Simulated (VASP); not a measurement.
OSZICAR of a VASP run on TiCo (CsCl type):

**OSZICAR**
```
       N       E                     dE             d eps       ncg     rms          rms(c)
DAV:   1     0.186977854749E+03    0.18698E+03   -0.14557E+04  2358   0.281E+03
DAV:   2    -0.792067829865E+01   -0.19490E+03   -0.19143E+03  2538   0.557E+02
DAV:   3    -0.301575833631E+02   -0.22237E+02   -0.21997E+02  4204   0.189E+02
DAV:   4    -0.314562291544E+02   -0.12986E+01   -0.12678E+01  3342   0.451E+01
DAV:   5    -0.315441200177E+02   -0.87891E-01   -0.87813E-01  3924   0.929E+00    0.112E+01
DAV:   6    -0.311663118529E+02    0.37781E+00   -0.66577E+01  2688   0.952E+01    0.126E+01
DAV:   7    -0.309074918961E+02    0.25882E+00   -0.11063E+01  3352   0.522E+01    0.983E+00
DAV:   8    -0.308581543206E+02    0.49338E-01   -0.27728E-01  3158   0.717E+00    0.882E+00
DAV:   9    -0.297313489268E+02    0.11268E+01   -0.88868E+00  2934   0.400E+01    0.344E+00
DAV:  10    -0.304393749653E+02   -0.70803E+00   -0.16330E+00  3164   0.114E+01    0.176E+00
DAV:  11    -0.304373781482E+02    0.19968E-02   -0.45953E-01  2938   0.844E+00    0.684E-01
DAV:  12    -0.304159079762E+02    0.21470E-01   -0.18983E-01  3330   0.368E+00    0.768E-01
DAV:  13    -0.304288211114E+02   -0.12913E-01   -0.67009E-02  3276   0.322E+00    0.503E-01
DAV:  14    -0.304320004757E+02   -0.31794E-02   -0.10565E-02  2996   0.951E-01    0.160E-01
DAV:  15    -0.304321565267E+02   -0.15605E-03   -0.12856E-03  3216   0.461E-01    0.118E-01
DAV:  16    -0.304322158216E+02   -0.59295E-04   -0.27524E-04  2564   0.224E-01    0.687E-02
DAV:  17    -0.304323421928E+02   -0.12637E-03   -0.52643E-04  3342   0.199E-01    0.212E-02
DAV:  18    -0.304323404170E+02    0.17758E-05   -0.42426E-05  3306   0.739E-02    0.471E-03
DAV:  19    -0.304323404887E+02   -0.71692E-07   -0.26344E-06  3260   0.149E-02    0.242E-03
DAV:  20    -0.304323405245E+02   -0.35762E-07   -0.83851E-07  2908   0.115E-02
   1 F= -.30432341E+02 E0= -.30432071E+02  d E =-.808025E-03
```

**Question.** Which electronic solver shows in the log?

**Answer.** It is blocked Davidson (ALGO = Normal, or the opening steps of other solvers). The INCAR had ALGO = Normal.

**Question.** How was spin treated?

**Answer.** Without spin polarisation: there is no mag entry.

**Question.** Can the final energy be trusted as converged?

**Answer.** The calculation finished and met its thresholds. It stopped with EDIFF = 1E-7, NELM = 100 (TPSS meta-GGA, plane waves, VASP's PBE PAW potentials (set 64)).

The compound is TiCo in the CsCl type structure. This cell is one point of a volume scan, at 0.97 of the reference volume. The run is not spin-polarised, so no magnetic state was tried. The electron count is odd and the run is not spin-polarised, which forces a metal.
